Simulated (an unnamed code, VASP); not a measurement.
# Cross-check of TaO2 between VASP and the unnamed code

Wanted: the spread between two codes on one cell, functional and k mesh. Of the first pair: The structure shown is the start of the unnamed-code relaxation below; VASP solves that cell, so the two are compared at the walk's first step.

Main program and level: unnamed code; plane waves, with VASP 6.6.1 beside it; PBE.

## 1. Starting point

The cell holds 3 atoms: 1 Ta and 2 O. Cell: a = 2.976 Å, b = 2.976 Å, c = 28.700 Å, α = 90.0°, β = 90.0°, γ = 120.0°. It derives from TaO2. Vacuum lies along c.

## 2. The unnamed code: relaxation, PBE

The unnamed code runs on its default PAW (the set named soft_2) files.

The two programs are compared at the cell with which this relaxation starts, whose forces are those of its first step.

input.yaml

```yaml
crystal:
  lattice:
    - [2.9759263965, 0.0, 0.0]
    - [-1.4879631983, 2.5772278592, 0.0]
    - [0.0, 0.0, 28.7]
  atoms:
    - { symbol: Ta, position: [0.3308036488, 0.666323821, 0.3484320557] }
    - { symbol: O, position: [0.6809719685, 0.3352721167, 0.3895865117] }
    - { symbol: O, position: [0.6809719685, 0.3352721167, 0.3072775997] }
  periodic: [true, true, false]
kpoints:
  mp_grid: { grid: [18, 18, 1] }
hamiltonian:
  xc: pbe
scf:
  occupations: { method: methfessel_paxton, width: 0.15 }
output:
  forces: true
  stress: true
  eigenvalues: true
  write_density: true
  write_potential: true
  elf: true
  volumetric_format: npy
relax:
  adjacent_minimum: "off"
  f_tol: 0.002
  max_steps: 120
  cell: { stress_2d_tol: 0.005 }
```

Launch:

```bash
$ dft run input.yaml --threads 8 --pin off --max-ram 14336MiB --backend cpu --events-out ev --progress --plain --runs-dir out
```

Numbers of over 12 decimals in the logs are rounded to 6 here.

What it wrote:

```text
Engine: dft, aarch64-unknown-linux-gnu
Pseudopotentials: kind: paw
Pseudopotential: Ta, paw, valence charge 13, recommended cutoff 420 eV (normal), Ta.paw
Pseudopotential: O, paw, valence charge 6, recommended cutoff 420 eV (normal), O.paw
Functional definition: PBE
  parameter kappa = 0.804
  parameter beta = 0.066725
  exchange = pbe_x(kappa = kappa, mu = beta*pi^2/3)
  correlation = pbe_c(beta = beta)
Crystal: 3 atoms, lattice volume = 220.119 Å³
Basis set: ecut = 420 eV, 4187 PW (Γ), exchange–correlation on 40×40×384 points (8 copies of the dense FFT grid, shifted against one another)
Bands: 17, of which v1, the nominal top of the filled ones, is band 13 counted from 1 (12 counted from 0)
Symmetry: 2 space group operations
Space group: Pm (ITA 6), of the structure as read, at distance tolerance 6.0e-5 Å
k-points: 164 of 324 (time reversal used)
Non-local potential: Ta, projectors of the file, l = 0: 3, l = 1: 2, l = 2: 2, l = 3: 1
Non-local potential: O, projectors of the file, l = 0: 2, l = 1: 2, l = 2: 1
PAW form: soft (Blöchl's): semilocal exchange-correlation on the pseudo side does not see the compensation charge
PAW one-centre angular grid: Ta, 590 points (default); XC on 64 Gauss nodes
PAW one-centre angular grid: O, 110 points (default); XC on 64 Gauss nodes
Initial density: superposition of atomic densities (neutral atoms: chi_scale 0, normalization atom), corrected by the library's trained network
Initial wavefunctions: pseudopotential atomic-orbital guess
Functional: x = pbe(κ = 0.804, μ = 0.219515), c = pbe(β = 0.066725)
SCF iter   1: F=—  HF=-11069.083342 eV  |F-HF|=—  |Δ(HF+E_count)|=         —  Δρ=3.19e-3  dr2=1.16e-2  ethr=1.77e-3  ⟨swp⟩=11.6  Hψ=24020  notcnv=0
preconditioner: auto → LDOS  [metal: Δε(μ)=0.010 eV  Ē_g=12.006 eV  σ=0.150 eV  W_gap=0.06  n_scr=16 (ndim 8)  ℏωp=10.3 eV  f_vac=0.814  D(μ)=2.39/eV (n_scr^D=12)  β→1.0]
SCF iter   2: F=—  HF=-11069.085037 eV  |F-HF|=—  |Δ(HF+E_count)|=   1.69e-3  S|Δr|=    0.00e0  Δρ=8.22e-4  dr2=6.89e-4  ethr=4.65e-5  ⟨swp⟩=3.4  Hψ=7631  notcnv=0  defer=6
SCF iter   3: F=—  HF=-11069.085109 eV  |F-HF|=—  |Δ(HF+E_count)|=   7.19e-5  S|Δr|=    0.00e0  Δρ=2.15e-4  dr2=8.15e-5  ethr=2.75e-6  ⟨swp⟩=3.8  Hψ=6653  notcnv=0  defer=6
SCF iter   4: F=—  HF=-11069.085211 eV  |F-HF|=—  |Δ(HF+E_count)|=   1.02e-4  S|Δr|=    0.00e0  Δρ=5.28e-5  dr2=5.96e-6  ethr=3.26e-7  ⟨swp⟩=3.4  Hψ=5746  notcnv=0  defer=6
SCF iter   5: F=—  HF=-11069.085213 eV  |F-HF|=—  |Δ(HF+E_count)|=   2.10e-6  S|Δr|=    0.00e0  Δρ=2.24e-5  dr2=1.01e-6  ethr=2.38e-8  ⟨swp⟩=3.7  Hψ=6601  notcnv=0  defer=6
SCF iter   6: F=-11069.085214 eV  HF=-11069.085213 eV  |F-HF|=1.61e-7  |Δ(HF+E_count)|=   3.89e-7  S|Δr|=    0.00e0  Δρ=5.56e-6  dr2=8.50e-8  ethr=4.00e-10  ⟨swp⟩=21.6  Hψ=38227  notcnv=0
SCF 1 converged in 6 iterations: F = -11069.085214 eV  dr2 = 8.50e-8
  greatest PAW one-centre occupation: 0.999 electrons in one spin orbital (limit 2), on the Ta atom at site 0 (counted from 0), in its partial waves of l = 0
relax step   1: F+E_penalty+E_count = -11069.08521354 eV  Δ(F+E_penalty+E_count) = +0.000e0 eV  max|allowed force component| = 2.613e-1 eV/Å  Δτ_max = 0.0000 Å  P = +0.079 N/m  Ω = 220.119 Å³  fix = [c, alpha, beta]  reactions: c -0.000 N/m  (6 SCF iters, dr2 threshold 1.00e-7 eV, accepted)
[...]
relax step  14: F+E_penalty+E_count = -11069.09369294 eV  Δ(F+E_penalty+E_count) = -1.447e-6 eV  max|allowed force component| = 3.743e-4 eV/Å  Δτ_max = 0.0001 Å  P = +0.001 N/m  Ω = 220.037 Å³  energy of the carried Pulay correction = +1.311e-6 eV  fix = [c, alpha, beta]  reactions: c +0.000 N/m  (8 SCF iters, accepted)
[...]
relax step  15: F+E_penalty+E_count = -11069.09369419 eV  Δ(F+E_penalty+E_count) = -1.254e-6 eV  max|allowed force component| = 3.750e-4 eV/Å  Δτ_max = 0.0000 Å  P = +0.001 N/m  Ω = 220.037 Å³  fix = [c, alpha, beta]  reactions: c +0.000 N/m  stress off target by 1.21e-3 N/m on what of the cell is left free  SCF on the basis re-selected at this cell (its energy is not comparable with the rows above)  (10 SCF iters)
basis re-selected at this cell: Δ(F+E_penalty+E_count) = -1.254e-6 eV, ΔP = -0.000 N/m vs the last step (what re-selecting the basis moved, of the pressure what is left beyond the Pulay correction that the steps carried, after the strain that the cell walked since its last selection, with what the two solves' SCF thresholds leave and, on support functions, any second-order correction that the steps lacked; it is no m [...]
WARN: The output density's exchange-correlation potential varies sharply where the density is thin. Do not read a vacuum level from v_tot or v_xc, or from such a field of the output density. On a cell that repeats whose density bears no net charge and no dipole along the vacuum's axis use v_es (v_loc + v_h of the components); under efield.dipole_correction with no amplitude use v_es + v_field, which holds any externa [...]
SCF converged after 10 iterations
Stability not checked: this state was not tested for a lower state beside it, because cold or Methfessel-Paxton smearing, or corrected tetrahedra, fill the levels in a way that the test cannot read (fill_not_monotonic; see scf.lower_state_search)
Free energy (F): -11069.093694 eV
Harris-Foulkes:  -11069.093694 eV  (|F-HF|=7.28e-12)
Internal energy: -11069.092392 eV  (E = F + TS)
E sigma→0 (E₀):  -11069.093369 eV
Entropy (-TS):   -0.001302 eV (-0.434 meV/atom)
Fermi energy:    -6.692419 eV
--- Per-component energies (eV) ---
  E_band       = -644.538423
  E_kinetic    = 715.067558
  E_local      = -46157.189588  (includes V_loc(G=0)·N_el)
  E_nonlocal   = 110.086486
  E_hartree    = 22631.676056
  E_xc         = -365.532846
  E_vxc        = -391.644767  (∫ρ·V_xc dr)
  E_paw        = -8712.531781  (= ΣΔE_a)
  E_vpaw       = -184.215350  (= ΣTr[D̂ρ^β])
  E_aug_tail   = 0.005112  (compensation charges beyond the density's cutoff)
  E_ewald      = 20709.326611
  E_smearing   = -0.001302  (= −TS)
  E_closure    = 0.000000  (closes the sum)
  Σ components = -11069.093694   (vs F -11069.093694, Δ=0.00e0)
--- Forces (eV/Å), atoms counted from 1 ---
  atom   1  Ta    -0.00022700     0.00037498    -0.00000000
  atom   2  O      0.00011351    -0.00018748    -0.00016589
  atom   3  O      0.00011351    -0.00018748     0.00016589
  max |Σ_I F_I| component: 2.93e-8 eV/Å
--- 2D stress c σ (N/m, compression-positive) ---
        0.001068       0.000388      -0.000000
        0.000388       0.000117      -0.000000
       -0.000000      -0.000000       0.000000
  P = ½ c Tr σ = 0.0006 N/m
--- Band table (eV; the first three rows and the last of 164) ---
  k-point 0: bands = [... 9 lower, -10.7633, -10.0251, -9.0394, -5.0366, -3.6903, -2.9198, -2.7015, -2.6665]
  k-point 1: bands = [... 9 lower, -10.8106, -10.1084, -8.9921, -5.0682, -3.6428, -2.8423, -2.7499, -2.5995]
  k-point 2: bands = [... 9 lower, -10.9401, -10.3140, -8.9020, -5.2775, -3.4112, -2.8557, -2.5727, -2.4383]
  k-point 163: bands = [... 9 lower, -11.7011, -10.1158, -8.9334, -6.3242, -2.3999, -2.0076, -1.3465, 0.2466]
--- Relaxed structure (12 steps of the walk, 11 accepted, 3 SCFs on fresh bases) ---
  F+E_penalty+E_count = -11069.09369419 eV   max|allowed force component| = 3.750e-4 eV/Å   (the final SCF, on the basis selected at the relaxed cell)
  cell:  # Å, volume = 220.0375 Å³
    - [2.985931, 0.018124, 0]
    - [-1.477270, 2.558679, 0]
    - [0, 0, 28.7]
  atoms:
    - { symbol: Ta, position: [0.322185, 0.657902, 0.348432] }
    - { symbol: O, position: [0.685281, 0.339483, 0.389668] }
    - { symbol: O, position: [0.685281, 0.339483, 0.307196] }
```

Wall time 2.4 min (8 threads of Arm Neoverse V2, shared host); peak memory 1 GiB.

In the SCF lines HF is the Harris–Foulkes energy and dr2 the Hartree energy of the density residual, in eV; the loop may stop once dr2 is under the threshold and the program's other checks hold. Hψ counts applications of the Hamiltonian.

## 3. VASP: single point, PBE, start cell, pair 1

The same cell, functional, mesh and smearing now go to VASP, with its own data sets.

Lines of VASP's logs that name or quote its potential files are left out.

INCAR

```
SYSTEM = TaO2
PREC = Accurate
ENCUT = 520
EDIFF = 1E-06
NELM = 120
ISMEAR = 1
SIGMA = 0.15
LREAL = .FALSE.
ALGO = Normal
GGA = PE
NBANDS = 17
LASPH = .TRUE.
LORBIT = 11
LWAVE = .FALSE.
LCHARG = .FALSE.
ISIF = 2
LDIPOL = .TRUE.
IDIPOL = 3
DIPOL = 0.5 0.5 0.348
LVHAR = .TRUE.
GGA_COMPAT = .FALSE.
NELMDL = -8
KPAR = 2
```

POSCAR

```
TaO2
1.0
    2.9759260000      0.0000000000      0.0000000000
   -1.4879630000      2.5772280000      0.0000000000
    0.0000000000      0.0000000000     28.7000000000
Ta O
1 2
Direct
    0.3308035737      0.6663236625      0.3484320557
    0.6809721362      0.3352722382      0.3895865157
    0.6809721362      0.3352722382      0.3072775958
```

KPOINTS

```
Automatic mesh
0
Gamma
18 18 1
0 0 0
```

The projector-augmented-wave data sets are Ta_pv and O (PBE family, release 64).

Launch:

```bash
$ mpirun -np 2 vasp_std
```

What it wrote:

```text
[banner, memory and clock lines left out]
running    2 mpi-ranks, on    1 nodes
 distrk:  each k-point on    1 cores,    2 groups
 distr:  one band on    1 cores,    1 groups

 POSCAR found type information on POSCAR TaO
 POSCAR found :  2 types and       3 ions
 LDA part: xc-table for (Slater+PW92), standard interpolation
 POSCAR, INCAR and KPOINTS ok, starting setup
 FFT: planning ... GRIDC
 FFT: planning ... GRID_SOFT
 FFT: planning ... GRID
 WAVECAR not read
 entering main loop
       N       E                     dE             d eps       ncg     rms          rms(c)
DAV:   1     0.173692759865E+03    0.17369E+03   -0.10928E+04  6904   0.100E+03
DAV:   2    -0.115264959636E+02   -0.18522E+03   -0.17886E+03  7588   0.241E+02
DAV:   3    -0.330997206112E+02   -0.21573E+02   -0.21451E+02  7354   0.889E+01
DAV:   4    -0.334363023602E+02   -0.33658E+00   -0.33484E+00  7919   0.121E+01
DAV:   5    -0.334391795276E+02   -0.28772E-02   -0.28740E-02  7474   0.112E+00
DAV:   6    -0.334392318798E+02   -0.52352E-04   -0.52278E-04  7905   0.144E-01
DAV:   7    -0.334392334889E+02   -0.16091E-05   -0.16060E-05  7853   0.230E-02
DAV:   8    -0.334392335443E+02   -0.55364E-07   -0.55256E-07  6862   0.418E-03    0.273E+01
DAV:   9    -0.289825071565E+02    0.44567E+01   -0.25667E+01  6137   0.404E+01    0.113E+01
DAV:  10    -0.287439312327E+02    0.23858E+00   -0.31895E+00  5997   0.134E+01    0.775E+00
DAV:  11    -0.286484707593E+02    0.95460E-01   -0.51030E-01  6516   0.649E+00    0.141E+00
DAV:  12    -0.286427714328E+02    0.56993E-02   -0.27121E-02  6350   0.160E+00    0.237E-01
DAV:  13    -0.286426863576E+02    0.85075E-04   -0.17444E-03  7842   0.372E-01    0.866E-02
DAV:  14    -0.286426772283E+02    0.91293E-05   -0.15983E-04  7000   0.100E-01    0.284E-02
[...]
DAV:  18    -0.286428528564E+02   -0.31574E-04   -0.15144E-06  6551   0.544E-03    0.161E-03
DAV:  19    -0.286428772175E+02   -0.24361E-04   -0.11472E-06  6023   0.402E-03    0.934E-04
DAV:  20    -0.286429007805E+02   -0.23563E-04   -0.84964E-07  5147   0.313E-03    0.380E-04
DAV:  21    -0.286429067431E+02   -0.59626E-05   -0.17545E-07  5461   0.138E-03    0.299E-04
DAV:  22    -0.286429113175E+02   -0.45744E-05   -0.16700E-07  5294   0.136E-03    0.135E-04
DAV:  23    -0.286429123494E+02   -0.10319E-05   -0.13144E-08  4033   0.460E-04    0.815E-05
DAV:  24    -0.286429136947E+02   -0.13453E-05   -0.38228E-08  4957   0.574E-04    0.749E-05
DAV:  25    -0.286429138011E+02   -0.10636E-06   -0.12225E-09  3518   0.217E-04
   1 F= -.28642914E+02 E0= -.28642534E+02  d E =-.113969E-02
```

OUTCAR, selected parts (step 3):

```text
ion  position               nearest neighbor table
   1  0.331  0.666  0.348-   3 2.05   2 2.05   3 2.09   2 2.09   3 2.12   2 2.12
   2  0.681  0.335  0.390-   1 2.05   1 2.09   1 2.12
   3  0.681  0.335  0.307-   1 2.05   1 2.09   1 2.12

  LATTYP: Found a hexagonal cell.
 ALAT       =     2.9759260000
 C/A-ratio  =     9.6440570095

 Subroutine GETGRP returns: Found  2 space group operations
 (whereof  1 operations were pure point group operations)

The static configuration has the point symmetry C_1 .
 The point group associated with its full space group is C_1h.

 Found    164 irreducible k-points:

   k-points           NKPTS =    164   k-points in BZ     NKDIM =    164   number of bands    NBANDS=     17

   dimension x,y,z NGX =    24 NGY =   24 NGZ =  216
   dimension x,y,z NGXF=    48 NGYF=   48 NGZF=  432

   ENCUT  =  520.0 eV  38.22 Ry    6.18 a.u.   5.53  5.53 53.36*2*pi/ulx,y,z

   NELECT =      23.0000    total number of electrons

 k-points in reciprocal lattice and weights: Automatic mesh
   0.00000000  0.00000000  0.00000000       0.003
   0.05555556  0.00000000  0.00000000       0.006
   0.00000000  0.05555556  0.00000000       0.006
  -0.05555556  0.05555556  0.00000000       0.006
   0.11111111  0.00000000  0.00000000       0.006
   0.00000000  0.11111111  0.00000000       0.006
  -0.11111111  0.11111111  0.00000000       0.006
   0.16666667  0.00000000  0.00000000       0.006
   0.00000000  0.16666667  0.00000000       0.006
[...]
-0.38888889 -0.27777778  0.00000000       0.006
   0.33333333  0.33333333  0.00000000       0.006

 dipolmoment           0.000000      0.000000      0.000001 electrons x Angstroem

 average (electrostatic) potential at core
       1 -48.4839       2 -80.7382       3 -80.7382

 E-fermi :  -5.0633

 k-point     1 :       0.0000    0.0000    0.0000
  band No.  band energies     occupation
    ...
      7     -10.1180      2.00000
      8      -9.9858      2.00000
      9      -8.9122      2.00000
     10      -8.4722      2.00000
     11      -7.3027      2.00000
     12      -3.2601     -0.00000
     13      -1.7974      0.00000
     14      -1.3018      0.00000
     15      -1.0571      0.00000
     16      -0.8706      0.00000
    ...

 k-point     2 :       0.0556    0.0000    0.0000
  band No.  band energies     occupation
    ...
      7     -10.1090      2.00000
      8     -10.0465      2.00000
      9      -8.9718      2.00000
     10      -8.5271      2.00000
     11      -7.2599      2.00000
     12      -3.3566     -0.00000
     13      -1.7072      0.00000
     14      -1.1969      0.00000
     15      -1.0057      0.00000
     16      -0.7948      0.00000
    ...

 k-point     3 :       0.0000    0.0556    0.0000
  band No.  band energies     occupation
    ...
      7     -10.1883      2.00000
      8      -9.9671      2.00000
      9      -8.9675      2.00000
     10      -8.5387      2.00000
     11      -7.2581      2.00000
     12      -3.3178     -0.00000
     13      -1.7471      0.00000
     14      -1.2086      0.00000
     15      -0.9877      0.00000
     16      -0.8932      0.00000
    ...

  Total        0.3623592      0.1770875      0.2312397      0.3956633      0.0000000      0.0000000
  in kB        2.6375032      1.2889665      1.6831243      2.8799135      0.0000000      0.0000000
  external PRESSURE =       1.8698647 kB  Pullay stress =       0.0000000 kB

  energy-cutoff  :      520.00
  volume of cell :      220.12
      direct lattice vectors                 reciprocal lattice vectors
     2.975926000  0.000000000  0.000000000     0.336029861  0.194006894  0.000000000
    -1.487963000  2.577228000  0.000000000     0.000000000  0.388013788  0.000000000
     0.000000000  0.000000000 28.700000000     0.000000000  0.000000000  0.034843206

 POSITION                                       TOTAL-FORCE (eV/Angst)
 -----------------------------------------------------------------------------------
     -0.00702      1.71727     10.00000        -0.237830     -0.112394      0.000000
      1.52765      0.86407     11.18113         0.118915      0.056197      0.120630
      1.52765      0.86407      8.81887         0.118915      0.056197     -0.120630
 -----------------------------------------------------------------------------------
    total drift:                                0.000075     -0.000015      0.000033

  FREE ENERGIE OF THE ION-ELECTRON SYSTEM (eV)
  ---------------------------------------------------
  free  energy   TOTEN  =       -28.6429138011 eV

  energy  without entropy=      -28.6417741139  energy(sigma->0) =      -28.64253391

 vacuum level on the upper side and lower side of the slab         1.739         1.739

 total charge
# of ion       s       p       d       tot
------------------------------------------
    1        0.305   6.277   2.294   8.877
    2        1.573   3.448   0.000   5.021
    3        1.573   3.448   0.000   5.021
--------------------------------------------------
tot          3.452  13.173   2.294  18.920

[... 3 further parts left out ...]
```

This run has no spin polarisation. Its electron count is odd, so without a moment it is a metal by construction.

[end of part 1 of 2]

[Lines on the potential files, build, host, timing and source positions are cut from VASP's logs without a mark.]

[Logs are printed without paths, hosts, clocks, repeated set-up lines and the standing remarks that a program may print on its own settings, such as how far it seeks lower states.]

[Hosts, paths, dates, database ids (printed as entryN), source tags and the programs' standing remarks are cut or masked in the printed files.]

[VASP runs that did not converge can be left out without a line of their own.]
